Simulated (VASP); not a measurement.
Calculation: PBE GGA, VASP's PBE PAW potentials (set 64) (plane waves; VASP).

VASP ran on this input.

File POSCAR:
```
MoSi2
1
   -1.6286880000     1.5614430000     3.8075650000
    1.6286880000    -1.5614430000     3.8075650000
    1.6286880000     1.5614430000    -3.8075650000
Si Mo
2 1
Direct
  0.6650000000   0.6650000000   0.0000000000
  0.3350000000   0.3350000000   0.0000000000
 -0.0000000000   0.0110170000   0.0110170000
```

INCAR:
```
ALGO = Normal
EDIFF = 1E-6
ENCUT = 400
GGA = PE
ISIF = 2
ISMEAR = 1
LASPH = T
LCHARG = F
LMAXMIX = 4
LREAL = F
LWAVE = F
NBANDS = 13
NELM = 100
PREC = Accurate
SIGMA = 0.1
SYSTEM = MoSi2
```

File KPOINTS:
```
Automatic mesh
0
Gamma
12 12 12
0 0 0
```

POTCAR, in this order: Si Mo_sv (PBE.64 set). Program: vasp_std.

What VASP printed:

**OUTCAR**
```
 ion  position               nearest neighbor table
   1  0.665  0.665  0.000-   2 2.51   3 2.55   3 2.56   3 2.56   2 2.60   2 2.60   2 2.60   2 2.60
                             3 2.61   3 2.61
   2  0.335  0.335  0.000-   1 2.51   3 2.55   3 2.56   3 2.56   1 2.60   1 2.60   1 2.60   1 2.60
                             3 2.61   3 2.61
   3  0.000  0.011  0.011-   1 2.55   2 2.55   2 2.56   1 2.56   1 2.56   2 2.56   1 2.61   2 2.61
                             1 2.61   2 2.61
  LATTYP: Found a body centered orthorhombic cell.
 ALAT       =     3.1228860000
 B/A-ratio  =     1.0430659332
 C/A-ratio  =     2.4384911905
 Subroutine PRICEL returns:
 Original cell was already a primitive cell.
 Subroutine GETGRP returns: Found  4 space group operations
The static configuration has the point symmetry C_2v.
The dynamic configuration has the point symmetry C_2v.
 Subroutine INISYM returns: Found  4 space group operations
 Subroutine IBZKPT returns following result:
 Found    280 irreducible k-points:

 Following reciprocal coordinates:
            Coordinates               Weight
  0.000000  0.000000  0.000000      1.000000
  0.083333  0.000000 -0.000000      4.000000
  0.166667  0.000000  0.000000      4.000000
  0.250000  0.000000  0.000000      4.000000
  0.333333  0.000000 -0.000000      4.000000
  0.416667  0.000000 -0.000000      4.000000
  0.500000  0.000000  0.000000      2.000000
  0.000000  0.083333  0.000000      4.000000
  0.083333  0.083333 -0.000000      8.000000
  0.166667  0.083333 -0.000000      8.000000
  0.250000  0.083333 -0.000000      8.000000
  0.333333  0.083333 -0.000000      8.000000
  0.416667  0.083333  0.000000      8.000000
  0.500000  0.083333  0.000000      8.000000
 -0.416667  0.083333  0.000000      8.000000
 -0.333333  0.083333  0.000000      8.000000
 -0.250000  0.083333  0.000000      8.000000
 -0.166667  0.083333 -0.000000      8.000000
...
```

### OSZICAR
```
       N       E                     dE             d eps       ncg     rms          rms(c)
DAV:   1     0.105584051397E+03    0.10558E+03   -0.10122E+04  7352   0.132E+03
DAV:   2    -0.200765184674E+02   -0.12566E+03   -0.12419E+03  8615   0.336E+02
DAV:   3    -0.239708246253E+02   -0.38943E+01   -0.37685E+01  9666   0.480E+01
DAV:   4    -0.239993777611E+02   -0.28553E-01   -0.28417E-01  8104   0.450E+00
DAV:   5    -0.239998308649E+02   -0.45310E-03   -0.44985E-03  9723   0.434E-01    0.236E+01
DAV:   6    -0.232555207278E+02    0.74431E+00   -0.75278E+00  8865   0.211E+01    0.549E+00
DAV:   7    -0.231502234399E+02    0.10530E+00   -0.99567E-01  8475   0.705E+00    0.496E+00
DAV:   8    -0.231192591363E+02    0.30964E-01   -0.10286E-01  8480   0.310E+00    0.363E-01
DAV:   9    -0.231189065726E+02    0.35256E-03   -0.25091E-03  9449   0.452E-01    0.206E-01
DAV:  10    -0.231188566693E+02    0.49903E-04   -0.55671E-04  8290   0.240E-01    0.510E-02
DAV:  11    -0.231188495487E+02    0.71206E-05   -0.88874E-05  8595   0.804E-02    0.126E-02
DAV:  12    -0.231188486309E+02    0.91772E-06   -0.62265E-06  8645   0.157E-02
   1 F= -.23118849E+02 E0= -.23118922E+02  d E =0.219676E-03
```

**OUTCAR**
```
------------------------ aborting loop because EDIFF is reached ----------------------------------------
  FORCE on cell =-STRESS in cart. coord.  units (eV):
  Direction    XX          YY          ZZ          XY          YZ          ZX
  --------------------------------------------------------------------------------------
  Total        0.4729385      3.4840953      4.9917922      0.0000000      0.0000000      0.0000000
  in kB       19.5633796    144.1216608    206.4884333      0.0000000      0.0000000      0.0000000
  external PRESSURE =     123.3911579 kB  Pullay stress =       0.0000000 kB
  volume of cell :       38.73
      direct lattice vectors                 reciprocal lattice vectors
    -1.628688000  1.561443000  3.807565000     0.000000000  0.320216620  0.131317522
     1.628688000 -1.561443000  3.807565000     0.306995569  0.000000000  0.131317522
     1.628688000  1.561443000 -3.807565000     0.306995569  0.320216620  0.000000000
 POSITION                                       TOTAL-FORCE (eV/Angst)
 -----------------------------------------------------------------------------------
      0.00000      0.00000      5.06406         0.200937      0.000000      0.114823
      0.00000      0.00000      2.55107         0.200937      0.000000     -0.114823
      0.03589      0.00000      0.00000        -0.401875     -0.000000     -0.000000
 -----------------------------------------------------------------------------------
    total drift:                                0.000034     -0.000000     -0.000000
  FREE ENERGIE OF THE ION-ELECTRON SYSTEM (eV)
  ---------------------------------------------------
  free  energy   TOTEN  =       -23.1188486309 eV

  energy  without entropy=      -23.1190683067  energy(sigma->0) =      -23.11892186
```
(Selected blocks of OUTCAR.)

The compound is MoSi2 in a distorted form of the tetragonal MoSi2 type structure: the cell is strained to an orthorhombic one and the Mo atom is moved off its symmetric site (space group Imm2), hence the forces on the atoms. The cell was not relaxed at this level. The run is one of a series of settings (NBANDS = 13 against the base run), some of them coarse on purpose.
